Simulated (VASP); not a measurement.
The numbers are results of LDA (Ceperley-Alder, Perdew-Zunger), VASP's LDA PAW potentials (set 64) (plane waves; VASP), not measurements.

VASP input:

File POSCAR:
```
RuAl
1
    2.9900000000     0.0000000000     0.0000000000
    0.0000000000     2.9900000000     0.0000000000
    0.0000000000     0.0000000000     2.9900000000
Al Ru
1 1
Direct
  0.4968740000   0.5033170000   0.4972960000
  0.0031260000  -0.0033170000   0.0027040000
```

### KPOINTS
```
K-points
0
G
  4 4 4
0.5 0.5 0.5
```

### INCAR
```
SYSTEM = RuAl
PREC = Accurate
ENCUT = 150
EDIFF = 1E-04
NELM = 100
ALGO = Normal
LREAL = .FALSE.
LASPH = .TRUE.
ISMEAR = 0
SIGMA = 0.2
LMAXMIX = 4
LWAVE = .FALSE.
LCHARG = .FALSE.
ISIF = 2
```

POTCAR, in this order: Al Ru_pv (LDA.64 set). Program: vasp_std.

The cut-off of 150 eV is far too low for Ru with its 4p electrons: the total energy is far from converged, and the pressure is mostly Pulay error, not a property of RuAl. This error pulls relaxed volumes low. Gaps are read on the run's mesh, which can miss a band edge.

### Question
What does the run give for the energy per atom (σ→0), pressure, largest force, band gap (on the k-mesh)?

### Answer

```json
{
  "energy per atom (σ→0)": "-5.610 eV/atom",
  "band gap (on the k-mesh)": "none (metal, semimetal or under 0.01 eV)",
  "pressure": "-364.36 GPa",
  "largest_force": "0.00926 Ry/bohr"
}
```

**OSZICAR**
```
...
DAV:   4    -0.137106634814E+02   -0.95353E-03   -0.92973E-03   844   0.580E-01
DAV:   5    -0.137106711382E+02   -0.76568E-05   -0.76566E-05   652   0.472E-02    0.318E+01
DAV:   6    -0.114875918089E+02    0.22231E+01   -0.98497E+00   816   0.310E+01    0.576E+00
DAV:   7    -0.113107230149E+02    0.17687E+00   -0.40872E-01   768   0.482E+00    0.476E+00
DAV:   8    -0.112518766261E+02    0.58846E-01   -0.10691E-01   832   0.334E+00    0.259E-01
DAV:   9    -0.112517303375E+02    0.14629E-03   -0.13659E-03  1104   0.237E-01    0.126E-01
DAV:  10    -0.112516951755E+02    0.35162E-04   -0.15230E-05   432   0.376E-02
   1 F= -.11251695E+02 E0= -.11219508E+02  d E =-.643752E-01
```

The structure is a typed RuAl crystal. The cell was not relaxed at this level, atoms are displaced from their ideal sites. The k-mesh is coarse (spacing up to 0.53 per Å, 2π included), so the numbers may not be converged in it. The run is one of a series of settings (EDIFF = 1E-04, ENCUT = 150, GGA removed, SIGMA = 0.2, KPOINTS 4×4×4 Γ-centred mesh shifted by (0.5, 0.5, 0.5), POTCAR Al Ru_pv (LDA.64 set) against the base run), some of them coarse on purpose. The electron count is odd and the run is not spin-polarised, which forces a metal.
